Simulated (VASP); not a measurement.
# SiS: convergence, dipole of a molecule

SiS, molecule in box, 2 atoms in the cell. B3LYP; PAW potentials Si, S (PBE set). VASP 6.6.1.

Wanted: dipole moment within 0.02 D; HOMO under the vacuum level within 0.05 eV; forces within 0.02 eV/Å.

Starting geometry: molecule relaxed first with PBE.

POSCAR:
```
SiS
1.0
   11.9500000000      0.0000000000      0.0000000000
    0.0000000000     11.9500000000      0.0000000000
    0.0000000000      0.0000000000     11.9500000000
Si S
1 1
Direct
    0.4999999999      0.5000000000      0.4185560581
    0.5000000001      0.5000000000      0.5814439419
```

The series start from vacuum between images (Å): 10; correction: IDIPOL 4 with LDIPOL; Cutoff ENCUT (eV): 340; SCF threshold EDIFF (eV): 1e-6; PREC: Accurate; LREAL: .FALSE.; ALGO: All; program: vasp_gam; NCORE: 1. Each series keeps the choices made before it, and each single choice may use up half of a tolerance.

## Vacuum between images (Å)

| Vacuum between images (Å) | Dipole moment (D) | HOMO under the vacuum level (eV) | Forces, largest deviation (eV/Å) | SCF iterations | Time (s) |
|---|---|---|---|---|---|
| 4 | 2.167 | 8.029 | 0.871 | 18 | 13 |
| 6 | 1.874 | 7.966 | 0.116 | 19 | 20 |
| 8 | 1.844 | 7.879 | 0.029 | 18 | 29 |
| 10 | 1.846 | 7.858 | 0.007 | 19 | 58 |
| 12 | 1.847 | 7.853 | 0.003 | 19 | 61 |
| 15 (reference) | 1.849 | 7.853 | 0.000 | 20 | 119 |

Chosen: 10, the loosest value from which every tighter one stays within half of the tolerance.

## Correction

| Correction | Dipole moment (D) | HOMO under the vacuum level (eV) | Forces, largest deviation (eV/Å) | SCF iterations | Time (s) |
|---|---|---|---|---|---|
| IDIPOL 4 with LDIPOL | 1.846 | 7.858 | 0.000 | 19 | 58 |
| IDIPOL 4 alone | 1.893 | 7.854 | 0.013 | 19 | 41 |
| IDIPOL 4, no DIPOL | no result | no result | no result | 69 | 301 |

Chosen: IDIPOL 4 with LDIPOL; no other choice that stays within half of the tolerance saves 30 % of the time.

## Cutoff ENCUT (eV)

| Cutoff ENCUT (eV) | Dipole moment (D) | HOMO under the vacuum level (eV) | Forces, largest deviation (eV/Å) | SCF iterations | Time (s) |
|---|---|---|---|---|---|
| 210 | 1.834 | 7.853 | 0.106 | 17 | 14 |
| 260 | 1.843 | 7.856 | 0.026 | 17 | 18 |
| 300 | 1.846 | 7.858 | 0.012 | 17 | 26 |
| 340 | 1.846 | 7.858 | 0.007 | 19 | 58 |
| 390 | 1.846 | 7.858 | 0.002 | 18 | 36 |
| 470 (reference) | 1.847 | 7.858 | 0.000 | 17 | 39 |

Chosen: 340.

## SCF threshold EDIFF (eV)

| SCF threshold EDIFF (eV) | Dipole moment (D) | HOMO under the vacuum level (eV) | Forces, largest deviation (eV/Å) | SCF iterations | Time (s) |
|---|---|---|---|---|---|
| 0.001 | 1.845 | 7.857 | 0.002 | 13 | 18 |
| 0.0001 | 1.845 | 7.858 | 0.002 | 14 | 20 |
| 1e-5 | 1.846 | 7.858 | 0.001 | 16 | 23 |
| 1e-6 | 1.846 | 7.858 | 0.000 | 19 | 58 |
| 1e-7 (reference) | 1.846 | 7.858 | 0.000 | 26 | 62 |

Chosen: 0.001.

## PREC

| PREC | Dipole moment (D) | HOMO under the vacuum level (eV) | Forces, largest deviation (eV/Å) | SCF iterations | Time (s) |
|---|---|---|---|---|---|
| Accurate | 1.845 | 7.857 | 0.000 | 13 | 18 |
| Normal | 1.846 | 7.857 | 0.000 | 13 | 9.4 |

Chosen: Normal, the fastest of those that stay within half of the tolerance.

## LREAL

| LREAL | Dipole moment (D) | HOMO under the vacuum level (eV) | Forces, largest deviation (eV/Å) | SCF iterations | Time (s) |
|---|---|---|---|---|---|
| .FALSE. | 1.846 | 7.857 | 0.000 | 13 | 9.4 |
| Auto | 1.846 | 7.857 | 0.003 | 13 | 8.5 |

Chosen: .FALSE..

## ALGO

| ALGO | Dipole moment (D) | HOMO under the vacuum level (eV) | Forces, largest deviation (eV/Å) | SCF iterations | Time (s) |
|---|---|---|---|---|---|
| All | 1.846 | 7.857 | 0.000 | 13 | 9.4 |
| Damped | 1.845 | 7.857 | 0.004 | 20 | 8.9 |
| Normal | 0.663 | 7.948 | 0.032 | 12 | 5.8 |

Chosen: All.

## Program

| Program | Dipole moment (D) | HOMO under the vacuum level (eV) | Forces, largest deviation (eV/Å) | SCF iterations | Time (s) |
|---|---|---|---|---|---|
| vasp_gam | 1.846 | 7.857 | 0.000 | 13 | 9.4 |
| vasp_std | 1.845 | 7.857 | 0.000 | 13 | 9.2 |

Chosen: vasp_gam.

## NCORE

| NCORE | Dipole moment (D) | HOMO under the vacuum level (eV) | Forces, largest deviation (eV/Å) | SCF iterations | Time (s) |
|---|---|---|---|---|---|
| 1 | 1.846 | 7.857 | 0.000 | 13 | 9.4 |
| 2 | 1.845 | 7.857 | 0.001 | 13 | 8.2 |
| 4 | 1.844 | 7.857 | 0.000 | 13 | 8.7 |

Chosen: 1.

## All choices together

| Input | Dipole moment (D) | HOMO under the vacuum level (eV) | Forces, largest deviation (eV/Å) | Time (s) |
|---|---|---|---|---|
| program defaults, 6 A between images, energy correction only (naive) | 2.103 | 7.942 | 0.052 | 5.5 |
| chosen settings | 1.846 | 7.857 | 0.010 | 9.4 |
| reference settings throughout | 1.850 | 7.853 | 0.000 | 194 |

The tolerance is met.

Values of the reference run: Forces: -2.1e-5, -2.5e-5, 0.4123, 2.1e-5, 2.5e-5, -0.4123 eV/Å.

## The input

INCAR:
```
PREC = Normal
ENCUT = 340
EDIFF = 0.001
ISMEAR = 0
SIGMA = 0.01
LREAL = F
LASPH = T
ALGO = All
NELM = 120
LWAVE = F
LCHARG = F
GGA = B3
LHFCALC = T
AEXX = 0.2
AGGAX = 0.72
AGGAC = 0.81
ALDAC = 0.19
ISYM = 0
PRECFOCK = Fast
ISEARCH = 1
HFRCUT = -1
IDIPOL = 4
DIPOL = 0.5 0.5 0.5
LDIPOL = T
LVHAR = T
```

KPOINTS:
```
Automatic mesh
0
Gamma
  1 1 1
  0 0 0
```

Commands:
```
cat potpaw_PBE.64/Si/POTCAR potpaw_PBE.64/S/POTCAR > POTCAR
mpirun -np 4 vasp_gam > vasp.out
```

Limits: At EDIFF = 0.001 other algorithms or programs end up to 59.1 times the tolerance apart, so this threshold passes by luck, and a tighter one is safer.

The chosen input took VASP 6.6.1 9.4 s on 4 cores (Intel Xeon 6975P-C (Granite Rapids)), a shared host.

## An input that fails: centre for the dipole at the corner of the box

It runs to its end, but against the unchanged starting input it is off by 10.283 D in the dipole moment, 0.032 eV in the HOMO under the vacuum level, 0.270 eV/Å in the forces.

Changes against the starting input:
```
- DIPOL = 0.5 0.5 0.5
+ DIPOL = 0.0 0.0 0.0
```
